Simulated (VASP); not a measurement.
# ZrSn3O8 (Cmmm) in VASP: single point with PBE

Aim: the single point of ZrSn3O8 with PBE.

Program: VASP 6.6.1. These are calculated values, not measurements. Logs are shortened: lines on timing, memory, paths and dates and some standing lists are left out, and cuts for length are marked.

### 1 The cell of the first run

Symmetry: Cmmm, No. 65, orthorhombic system. Conventional cell: a = 6.843 Å, b = 6.874 Å, c = 6.497 Å, α = 90.00°, β = 90.00°, γ = 90.00°. Zr (site symmetry mmm) has 6 O at 2.11 Å within 2.8 Å. Sn (site symmetry mm2) has 6 O at 2.09 to 2.10 Å within 2.8 Å. Within 2.8 Å of Sn (site symmetry mmm) lie 6 O at 2.09 to 2.10 Å. O (site symmetry m2m) has 2 Sn at 2.10 Å and 1 Zr at 2.11 Å and 1 O at 2.65 Å within 2.8 Å. O (site symmetry m) has 2 Sn at 2.09 Å and 1 Zr at 2.11 Å and 1 O at 2.66 Å within 2.8 Å. O (site symmetry m2m) has 3 Sn at 2.10 Å and 1 O at 2.68 Å within 2.8 Å.

### 2 Single point, PBE

INCAR reads:

```
PREC     = Accurate       # precision mode
ENCUT    = 520            # plane-wave cutoff, eV
EDIFF    = 1E-6           # SCF threshold, eV
ISMEAR   = -1             # smearing method
SIGMA    = 0.02           # smearing width, eV
LREAL    = F              # projectors in reciprocal space
LASPH    = T              # aspherical terms in the spheres
NELM     = 80             # most SCF steps
ALGO     = Normal         # electronic algorithm
ISIF     = 2              # what is computed and relaxed
LWAVE    = F              # write WAVECAR
LCHARG   = F              # write CHGCAR
GGA      = PE             # functional
NBANDS   = 63             # bands
```

KPOINTS reads:

```
regular mesh
0
Gamma
  6 6 4
```

POSCAR reads:

```
ZrSn3O8
1.0
    3.4372301948     -3.4216005016      0.0000000000
    3.4372301948      3.4216005016      0.0000000000
    0.0000000000      0.0000000000      6.4972729636
Zr Sn O
1 3 8
Direct
    0.5000000000      0.5000000000      0.0000000000
    0.0000000000      0.0000000000      0.7490200049
    0.5000000000      0.5000000000      0.5000000000
    0.0000000000      0.0000000000      0.2509799951
    0.1924176040      0.1924176040      0.0000000000
    0.8075823960      0.8075823960      0.0000000000
    0.6946438523      0.3053561477      0.7488005102
    0.3053561477      0.6946438523      0.7488005102
    0.1947702792      0.1947702792      0.5000000000
    0.8052297208      0.8052297208      0.5000000000
    0.6946438523      0.3053561477      0.2511994898
    0.3053561477      0.6946438523      0.2511994898
```

Potentials or basis: VASP PAW PBE potentials, release 64 (Zr_sv, Sn_d, O).

On the command line:

```
$ cat potpaw_PBE.64/Zr_sv/POTCAR potpaw_PBE.64/Sn_d/POTCAR potpaw_PBE.64/O/POTCAR > POTCAR
$ mpirun -np 1 vasp_std > vasp.out
```

OUTCAR:

```text
PREC = Accurate
   ENCUT = 520
   EDIFF = 1E-6
   ISMEAR = -1
   LREAL = F
   LASPH = T
   NELM = 80
   ISIF = 2
   GGA = PE

 ion  position               nearest neighbor table
   1  0.500  0.500  0.000-   7 2.11   8 2.11  11 2.11  12 2.11   5 2.11   6 2.11   3 3.25   3 3.25
                             2 3.79   4 3.79   2 3.79   4 3.79   4 3.80   2 3.80   2 3.80   4 3.80
   2  0.000  0.000  0.749-   7 2.09   8 2.09   5 2.10   6 2.10   9 2.10  10 2.10   4 3.24   4 3.26
                             1 3.79   1 3.79   1 3.80   1 3.80
   3  0.500  0.500  0.500-   7 2.09   8 2.09  11 2.09  12 2.09   9 2.10  10 2.10   1 3.25   1 3.25

   4  0.000  0.000  0.251-  11 2.09  12 2.09   5 2.10   6 2.10   9 2.10  10 2.10   2 3.24   2 3.26
                             1 3.79   1 3.79   1 3.80   1 3.80
   5  0.192  0.192  0.000-   2 2.10   4 2.10   1 2.11
   6  0.808  0.808  0.000-   2 2.10   4 2.10   1 2.11
   7  0.695  0.305  0.749-   2 2.09   3 2.09   1 2.11
   8  0.305  0.695  0.749-   2 2.09   3 2.09   1 2.11
   9  0.195  0.195  0.500-   3 2.10   2 2.10   4 2.10
  10  0.805  0.805  0.500-   3 2.10   2 2.10   4 2.10
  11  0.695  0.305  0.251-   4 2.09   3 2.09   1 2.11
  12  0.305  0.695  0.251-   4 2.09   3 2.09   1 2.11

  LATTYP: Found a base centered orthorhombic cell.
 ALAT       =     6.8432010032
 B/A-ratio  =     1.0045679480
 C/A-ratio  =     0.9494493820

  Lattice vectors:

 A1 = (  -3.4372301948,  -3.4216005016,   0.0000000000)
 A2 = (   3.4372301948,  -3.4216005016,   0.0000000000)
 A3 = (   0.0000000000,   0.0000000000,   6.4972729636)

Analysis of symmetry for initial positions (statically):
=====================================================================
 Subroutine PRICEL returns:
 Original cell was already a primitive cell.

 Routine SETGRP: Setting up the symmetry group for a
 base centered orthorhombic supercell.

 Subroutine GETGRP returns: Found  8 space group operations
 (whereof  8 operations were pure point group operations)
 out of a pool of  8 trial point group operations.

The static configuration has the point symmetry D_2h.

Analysis of symmetry for dynamics (positions and initial velocities):
=====================================================================
 Subroutine PRICEL returns:
 Original cell was already a primitive cell.

 Routine SETGRP: Setting up the symmetry group for a
 base centered orthorhombic supercell.

 Subroutine GETGRP returns: Found  8 space group operations
 (whereof  8 operations were pure point group operations)
 out of a pool of  8 trial point group operations.

The dynamic configuration has the point symmetry D_2h.

 Subroutine INISYM returns: Found  8 space group operations
 (whereof  8 operations are pure point group operations),
 and found     1 'primitive' translations

----------------------------------------------------------------------------------------

                                     Primitive cell

  volume of cell :     152.8266

  direct lattice vectors                    reciprocal lattice vectors
     3.437230195 -3.421600502  0.000000000     0.145465963 -0.146130444  0.000000000
     3.437230195  3.421600502  0.000000000     0.145465963  0.146130444  0.000000000
     0.000000000  0.000000000  6.497272964     0.000000000  0.000000000  0.153910726

  length of vectors
     4.849938289  4.849938289  6.497272964     0.206190332  0.206190332  0.153910726

  position of ions in fractional coordinates (direct lattice)
     0.500000000  0.500000000  0.000000000
     0.000000000  0.000000000  0.749020005
     0.500000000  0.500000000  0.500000000
     0.000000000  0.000000000  0.250979995
     0.192417604  0.192417604  0.000000000
     0.807582396  0.807582396  0.000000000
     0.694643852  0.305356148  0.748800510
     0.305356148  0.694643852  0.748800510
     0.194770279  0.194770279  0.500000000
     0.805229721  0.805229721  0.500000000
     0.694643852  0.305356148  0.251199490
     0.305356148  0.694643852  0.251199490

  ion indices of the primitive-cell ions
   primitive index   ion index
                 1           1
                 2           2
                 3           3
                 4           4
                 5           5
                 6           6
                 7           7
                 8           8
                 9           9
                10          10
                11          11
                12          12

----------------------------------------------------------------------------------------

 KPOINTS: regular mesh

Automatic generation of k-mesh.
 Grid dimensions read from file:
 generate k-points for:    6    6    4

 Generating k-lattice:

  Cartesian coordinates                     Fractional coordinates (reciprocal lattice)
     0.024244327 -0.024355074  0.000000000     0.166666667  0.000000000  0.000000000
     0.024244327  0.024355074  0.000000000     0.000000000  0.166666667  0.000000000
     0.000000000  0.000000000  0.038477682     0.000000000  0.000000000  0.250000000

  Length of vectors
     0.034365055  0.034365055  0.038477682

  Shift w.r.t. Gamma in fractional coordinates (k-lattice)
     0.000000000  0.000000000  0.000000000

 Subroutine IBZKPT returns following result:
 ===========================================

 Found     39 irreducible k-points:

 Following reciprocal coordinates:
            Coordinates               Weight
  0.000000  0.000000  0.000000      1.000000
  0.166667  0.000000  0.000000      4.000000
  0.333333  0.000000  0.000000      4.000000
  0.500000  0.000000  0.000000      2.000000
  0.166667  0.166667  0.000000      2.000000
  0.333333  0.166667  0.000000      4.000000
[... 16 lines left out ...]
  0.333333  0.333333  0.250000      4.000000
  0.500000  0.333333  0.250000      8.000000
 [... further k-points ...]
   k-points           NKPTS =     39   k-points in BZ     NKDIM =     39   number of bands    NBANDS=     63
   number of dos      NEDOS =    301   number of ions     NIONS =     12
   total plane-waves  NPLWV =  62208
   dimension x,y,z NGX =    36 NGY =   36 NGZ =   48
   dimension x,y,z NGXF=    72 NGYF=   72 NGZF=   96
   ions per type =               1   3   8
   NGX,Y,Z   is equivalent  to a cutoff of  12.34, 12.34, 12.28 a.u.
   NGXF,Y,Z  is equivalent  to a cutoff of  24.68, 24.68, 24.56 a.u.
 SYSTEM =  unknown system
   PREC   = accura    normal or accurate (medium, high low for compatibility)
   ISTART =      0    job   : 0-new  1-cont  2-samecut
   ICHARG =      2    charge: 1-file 2-atom 10-const
   ISPIN  =      1    spin polarized calculation?
   LNONCOLLINEAR =      F non collinear calculations
   LSORBIT =      F    spin-orbit coupling
   LASPH  =      T    aspherical Exc in radial PAW
   ENCUT  =  520.0 eV  38.22 Ry    6.18 a.u.   9.02  9.02 12.08*2*pi/ulx,y,z
   NELM   =     80;   NELMIN=  2; NELMDL= -5     # of ELM steps
   EDIFF  = 0.1E-05   stopping-criterion for ELM
   LREAL  =      F    real-space projection
   EDIFFG = 0.1E-04   stopping-criterion for IOM
   NSW    =      0    number of steps for IOM
   IBRION =     -1    ionic relax: 0-MD 1-quasi-New 2-CG
   NFREE  =      0    steps in history (QN), initial steepest desc. (CG)
   ISIF   =      2    stress and relaxation
   ISYM   =      2    0-nonsym 1-usesym 2-fastsym
   POTIM  = 0.5000    time-step for ionic-motion
   TEBEG  =    0.0;   TEEND  =   0.0 temperature during run
   PSTRESS=    0.0 pullay stress
   NELECT =     102.0000    total number of electrons
   NUPDOWN=      -1.0000    fix difference up-down
   EMIN   =  10.00;   EMAX   =-10.00  energy-range for DOS
   EFERMI =   0.00;   METHOD = LEGACY
   ISMEAR =    -1;   SIGMA  =   0.02  broadening in eV -4-tet -1-fermi 0-gaus
   EFERMI_NEDOS =   21; number of points for ismear=-14 and -15
   IALGO  =     38    algorithm
   IMIX   =      4    mixing-type and parameters
     AMIX     =   0.40;   BMIX     =  1.00
     AMIX_MAG =   1.60;   BMIX_MAG =  1.00
  volume/ion in A,a.u.               =      12.74        85.94
  Fermi-wavevector in a.u.,A,eV,Ry     =   1.430678  2.703589 27.848940  2.046839
  Thomas-Fermi vector in A             =   2.550497
   LORBIT       =      0    0 simple, 1 ext, 2 COOP (PROOUT), +10 PAW based schemes
   GGA     = PE    functional components
   LHFCALC =     F    Hartree Fock is set to
   AEXX    =    0.0000 exact exchange contribution
   IVDW    =     0    specifies the selected vdW correction
   LEPSILON=     F    determine dielectric tensor
   LRPA    =     F    only Hartree local field effects (RPA)
 non-spin polarized calculation
  energy-cutoff  :      520.00
  volume of cell :      152.83
 maximum number of plane-waves:      4148
   NGX = 19   NGY = 19   NGZ = 25

 number of electron     101.9999974 magnetization

 Free energy of the ion-electron system (eV)
  ---------------------------------------------------
  ext. energy  EPLUGINS =         0.00000000
  ---------------------------------------------------
  free energy    TOTEN  =       -84.38762294 eV

  energy without entropy =      -84.38762294  energy(sigma->0) =      -84.38762294

 E-fermi :   5.7615     XC(G=0): -10.8915

 val. band max:        5.2908700510   @ k =   0.0000   0.0000   0.0000
 cond. band min:       7.0286885372   @ k =   0.0000   0.0000   0.0000
 fundamental gap:      1.7378184862
 Fermi energy:         5.7614794289

 k-point     1 :       0.0000    0.0000    0.0000
  band No.  band energies     occupation
      1     -42.4925      2.00000
      2     -20.8052      2.00000
      3     -20.6807      2.00000
      4     -20.6091      2.00000
      5     -15.5661      2.00000
      6     -15.4494      2.00000
[... 55 lines left out ...]
     62      14.7259      0.00000
     63      15.1199      0.00000

 k-point     2 :       0.1667    0.0000    0.0000
  band No.  band energies     occupation
      1     -42.4924      2.00000
      2     -20.8045      2.00000
      3     -20.6820      2.00000
      4     -20.6105      2.00000
      5     -15.5616      2.00000
      6     -15.4482      2.00000
[... 1507 lines left out ...]
     62      14.2568      0.00000
     63      14.8652      0.00000

 [... further k-points ...]

------------------------ aborting loop because EDIFF is reached ----------------------------------------

  FORCE on cell =-STRESS in cart. coord.  units (eV):
  Direction    XX          YY          ZZ          XY          YZ          ZX
  --------------------------------------------------------------------------------------
  -------------------------------------------------------------------------------------
  Total        0.3809509      0.4047662      0.6234606      0.0000000      0.0000000      0.0000000
  in kB        3.9937467      4.2434176      6.5361286      0.0000000      0.0000000      0.0000000
  external PRESSURE =       4.9244310 kB  Pullay stress =       0.0000000 kB

 VOLUME and BASIS-vectors are now :
 -----------------------------------------------------------------------------
  energy-cutoff  :      520.00
  volume of cell :      152.83
      direct lattice vectors                 reciprocal lattice vectors
     3.437230195 -3.421600502  0.000000000     0.145465963 -0.146130444  0.000000000
     3.437230195  3.421600502  0.000000000     0.145465963  0.146130444  0.000000000
     0.000000000  0.000000000  6.497272964     0.000000000  0.000000000  0.153910726

 POSITION                                       TOTAL-FORCE (eV/Angst)
 -----------------------------------------------------------------------------------
      3.43723      0.00000      0.00000         0.000000     -0.000000     -0.000000
      0.00000      0.00000      4.86659         0.000000      0.000000      0.001204
      3.43723      0.00000      3.24864         0.000000      0.000000     -0.000000
      0.00000      0.00000      1.63069         0.000000      0.000000     -0.001204
      1.32277      0.00000      0.00000         0.034022      0.000000     -0.000000
      5.55169      0.00000      0.00000        -0.034022      0.000000     -0.000000
      3.43723     -1.33199      4.86516         0.000000     -0.002104      0.012760
      3.43723      1.33199      4.86516         0.000000      0.002104      0.012760
      1.33894      0.00000      3.24864         0.014344      0.000000     -0.000000
      5.53552      0.00000      3.24864        -0.014344      0.000000     -0.000000
      3.43723     -1.33199      1.63211         0.000000     -0.002104     -0.012760
      3.43723      1.33199      1.63211         0.000000      0.002104     -0.012760
 -----------------------------------------------------------------------------------
    total drift:                                0.000000      0.000000      0.000000

  FREE ENERGIE OF THE ION-ELECTRON SYSTEM (eV)
  ---------------------------------------------------
  free  energy   TOTEN  =       -84.3876229395 eV

  energy  without entropy=      -84.3876229395  energy(sigma->0) =      -84.38762294
```

Run time: 5.2 min. Hardware: 1 thread of Intel Xeon Platinum 8488C (Sapphire Rapids), shared host; peak memory 0.42 GiB.

What came out:

```
Free energy            : -84.3876 eV
Pressure               : 0.5 GPa
Largest force          : 0.034 eV/Å
Band gap on the k mesh : 1.74 eV
```

Forces in eV/Å, atoms in the order of the input:
```
Zr   0.000  0.000  0.000
Sn   0.000  0.000  0.001
Sn   0.000  0.000  0.000
Sn   0.000  0.000 -0.001
O    0.034  0.000  0.000
O   -0.034  0.000  0.000
O    0.000 -0.002  0.013
O    0.000  0.002  0.013
O    0.014  0.000  0.000
O   -0.014  0.000  0.000
O    0.000 -0.002 -0.013
O    0.000  0.002 -0.013
```

Caveat: spin-orbit coupling is left out, which moves the levels of the heavy elements. A k mesh can miss the band edges.
